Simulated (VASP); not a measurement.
Calculation: PBEsol GGA, VASP's PBE PAW potentials (set 64) (plane waves; VASP).

VASP ran on this input.

### POSCAR
```
TlBi
1.0
  4.8503424549   0.0000000000   0.0000000000
 -2.4251712275   4.2005196901   0.0000000000
  0.0000000000   0.0000000000   7.8811624857
Tl Bi
2 2
Cartesian
 -0.0000024252   2.8003478602   7.8690134420
  2.4251736526   1.4001718299   3.9284321992
 -0.0000024252   2.8003478602   2.9675849758
  2.4251736526   1.4001718299   6.9081662187
```

### INCAR
```
NSW=60   # most ionic steps
EDIFF=1E-6   # SCF stop (eV)
ENCUT=400   # plane-wave cut-off (eV)
LMAXMIX=4   # l cut-off of mixed one-centre charges
LASPH=.TRUE.   # aspherical one-centre terms
LWAVE=.FALSE.
PREC=Accurate
LCHARG=.FALSE.
LREAL=.FALSE.
NELM=100
EDIFFG=-0.01
IBRION=2
SYSTEM=TlBi
ISIF=3   # ions, shape and volume
ISMEAR=1   # Methfessel-Paxton
SIGMA=0.1   # width (eV)
GGA=PS   # PBEsol
ALGO=Normal   # blocked Davidson
```

### KPOINTS
```
Automatic
0
G
  8 8 4
0 0 0
```

POTCAR, in this order: Tl_d Bi_d (PBE.64 set). Program: vasp_std.

Unless said otherwise, spin-orbit coupling is left out, though it shifts the bands of the heavy elements here.

Problem. Estimate the energy per atom (σ→0), volume per atom, band gap (on the k-mesh).

Solution. 
The energy per atom (σ→0) is -3207 meV/atom. The band gap (on the k-mesh) comes out as none (metal, semimetal or under 0.01 eV) and the volume per atom is 40.17 Å³/atom.

OSZICAR:
```
...
   4 F= -.12829262E+02 E0= -.12829460E+02  d E =-.758488E-04
       N       E                     dE             d eps       ncg     rms          rms(c)
DAV:   1    -0.128294956323E+02   -0.23406E-03   -0.16772E-01  2279   0.225E+00    0.113E-01
DAV:   2    -0.128294547188E+02    0.40914E-04   -0.45948E-03  2960   0.547E-01    0.606E-02
DAV:   3    -0.128293099628E+02    0.14476E-03   -0.37269E-04  2567   0.164E-01    0.219E-02
DAV:   4    -0.128293065969E+02    0.33659E-05   -0.51245E-05  2397   0.494E-02    0.845E-03
DAV:   5    -0.128293072507E+02   -0.65387E-06   -0.34791E-06  1954   0.138E-02
   5 F= -.12829307E+02 E0= -.12829516E+02  d E =-.121119E-03
```

The structure was generated: TlBi was put into the wurtzite type (P6_3mc), which need not be its known phase. This run relaxes it. Symmetry was kept, so distortions that lower it aren't found. The start is the result of an earlier pass.
